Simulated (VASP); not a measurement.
Level of theory: PBE GGA, VASP's PBE PAW potentials (set 64) (plane waves; VASP 6.6.1).

The input files of a VASP run:

File POSCAR:
```
CeO2
1
   -0.0000000000     2.6162063528     2.6162063528
    2.6162063528    -0.0000000000     2.6162063528
    2.6162063528     2.6162063528    -0.0000000000
Ce O
1 2
Direct
  0.0000000000   0.0000000000   1.0000000000
  0.2500000000   0.2500000000   0.2500000000
  0.7500000000   0.7500000000   0.7500000000
```

KPOINTS:
```
Regular mesh
0
gamma
7 7 7
```

**INCAR**
```
# general
SYSTEM  = CeO2
PREC    = Accurate
ENCUT   = 620
LREAL   = .FALSE.
LASPH   = .TRUE.

# electronic loop
EDIFF   = 1E-6
NELM    = 100
ALGO    = Normal
LMAXMIX = 6

# smearing
ISMEAR  = 0
SIGMA   = 0.05

# functional
GGA     = PE

# ions
IBRION  = 2
NSW     = 40
ISIF    = 3
EDIFFG  = -0.02
PSTRESS = 300

# output
LWAVE   = .FALSE.
LCHARG  = .FALSE.
```

POTCAR, in this order: Ce O (PBE.64 set). Program: vasp_std.

Estimate the energy per atom (σ→0), without the pressure–volume term.

- energy per atom (σ→0) = -8.604 eV/atom

OSZICAR:
```
...
DAV:  12    -0.258184174998E+02    0.67146E-02   -0.33442E-01   944   0.527E+00    0.145E+00
DAV:  13    -0.258125809556E+02    0.58365E-02   -0.43777E-02   968   0.215E+00    0.193E-01
DAV:  14    -0.258125953116E+02   -0.14356E-04   -0.15970E-03  1120   0.321E-01    0.100E-01
DAV:  15    -0.258126276137E+02   -0.32302E-04   -0.10042E-04   880   0.920E-02    0.273E-02
DAV:  16    -0.258126238998E+02    0.37139E-05   -0.70596E-05   936   0.704E-02    0.216E-02
DAV:  17    -0.258126228137E+02    0.10861E-05   -0.37657E-06   656   0.230E-02    0.357E-03
DAV:  18    -0.258126227636E+02    0.50166E-07   -0.95304E-07   480   0.113E-02
   1 F= -.19106729E+02 E0= -.19106729E+02  d E =-.191067E+02
```

The compound is CeO2 in the fluorite structure. It was relaxed first under an external pressure of 30 GPa. With PSTRESS set, F and E0 in the last line of OSZICAR are enthalpies, which include the pressure–volume term; the energy itself is that of the last DAV line. The run is not spin-polarised, so no magnetic state was tried.
